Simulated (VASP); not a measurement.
These are revPBE GGA, VASP's PBE PAW potentials (set 64) (plane waves; VASP 6.6.1) values and carry that method's errors.

A VASP calculation is set up with these files.

KPOINTS:
```
k-points along high-symmetry lines
15
Line-mode
Reciprocal
  0.000000   0.000000   0.000000 ! GAMMA
  0.500000   0.000000   0.500000 ! X

  0.500000   0.000000   0.500000 ! X
  0.625000   0.250000   0.625000 ! U

  0.375000   0.375000   0.750000 ! K
  0.000000   0.000000   0.000000 ! GAMMA

  0.000000   0.000000   0.000000 ! GAMMA
  0.500000   0.500000   0.500000 ! L

  0.500000   0.500000   0.500000 ! L
  0.500000   0.250000   0.750000 ! W

  0.500000   0.250000   0.750000 ! W
  0.500000   0.000000   0.500000 ! X
```

File POSCAR:
```
Rh
1.0
  0.0000000000   1.9234712785   1.9234712785
  1.9234712785   0.0000000000   1.9234712785
  1.9234712785   1.9234712785   0.0000000000
Rh
1
Cartesian
  0.0000000000   0.0000000000   0.0000000000
```

INCAR:
```
SYSTEM = Rh
PREC = Accurate
ENCUT = 520
EDIFF = 1E-7
NELM = 100
ALGO = Normal
LREAL = .FALSE.
LASPH = .TRUE.
ISMEAR = 0
SIGMA = 0.05
GGA = RE
LMAXMIX = 4
LWAVE = .FALSE.
LCHARG = .FALSE.
LORBIT = 11
ICHARG = 11
```

POTCAR, in this order: Rh_pv (PBE.64 set). Program: vasp_std. Read from the step before: CHGCAR.

Output of the run:

OSZICAR:
```
       N       E                     dE             d eps       ncg     rms          rms(c)
DAV:   1     0.117174525189E+03    0.11717E+03   -0.94433E+03  1991   0.145E+03
DAV:   2    -0.543004225435E+01   -0.12260E+03   -0.11727E+03  2028   0.387E+02
DAV:   3    -0.688363775828E+01   -0.14536E+01   -0.14418E+01  2277   0.480E+01
DAV:   4    -0.689320180358E+01   -0.95640E-02   -0.95623E-02  2249   0.395E+00
DAV:   5    -0.689337442948E+01   -0.17263E-03   -0.17262E-03  2308   0.462E-01
DAV:   6    -0.689337866946E+01   -0.42400E-05   -0.42413E-05  2396   0.634E-02
DAV:   7    -0.689337879875E+01   -0.12929E-06   -0.12986E-06  1997   0.888E-03
DAV:   8    -0.689337880343E+01   -0.46784E-08   -0.44570E-08  1643   0.157E-03
   1 F= -.68933788E+01 E0= -.68914298E+01  d E =-.389793E-02
```

### OUTCAR
```
 val. band max:       11.6581582830   @ k =   0.3929   0.0000   0.3929

 cond. band min:      11.6787753749   @ k =   0.5000   0.3571   0.6429



 k-point     1 :       0.0000    0.0000    0.0000
  band No.  band energies     occupation
      1     -34.9922      2.00000
      2     -34.9922      2.00000
      3     -34.9922      2.00000
      4       3.6627      2.00000
      5       8.4228      2.00000
      6       8.4228      2.00000
      7       8.4228      2.00000
      8      10.3891      2.00000
      9      10.3891      2.00000
     10      27.3608      0.00000
     11      32.0070      0.00000

 k-point     2 :       0.0357    0.0000    0.0357
  band No.  band energies     occupation
      1     -35.0003      2.00000
      2     -34.9952      2.00000
      3     -34.9952      2.00000
      4       3.7295      2.00000
      5       8.3793      2.00000
      6       8.4562      2.00000
      7       8.4562      2.00000
      8      10.3431      2.00000
      9      10.4054      2.00000
     10      27.4557      0.00000
     11      32.0070      0.00000

 k-point     3 :       0.0714    0.0000    0.0714
  band No.  band energies     occupation
      1     -35.0243      2.00000
      2     -35.0041      2.00000
      3     -35.0041      2.00000
      4       3.9269      2.00000
      5       8.2530      2.00000
      6       8.5558      2.00000
      7       8.5558      2.00000
      8      10.2106      2.00000
      9      10.4538      2.00000
     10      27.7338      0.00000
     11      31.8438      0.00000

 k-point     4 :       0.1071    0.0000    0.1071
  band No.  band energies     occupation
      1     -35.0628      2.00000
      2     -35.0185      2.00000
      3     -35.0185      2.00000
      4       4.2448      2.00000
      5       8.0555      2.00000
      6       8.7202      2.00000
      7       8.7202      2.00000
      8      10.0084      2.00000
      9      10.5323      2.00000
     10      28.1767      0.00000
...
```

The density is held fixed in this step, so its total energy and stress have no physical meaning. Rh is a metal: the "val. band max" and "cond. band min" are only the nearest sampled levels on either side of a Fermi level found from the k-points on these lines, and their difference is no band gap.

The compound is Rh in the fcc structure. It was relaxed first.
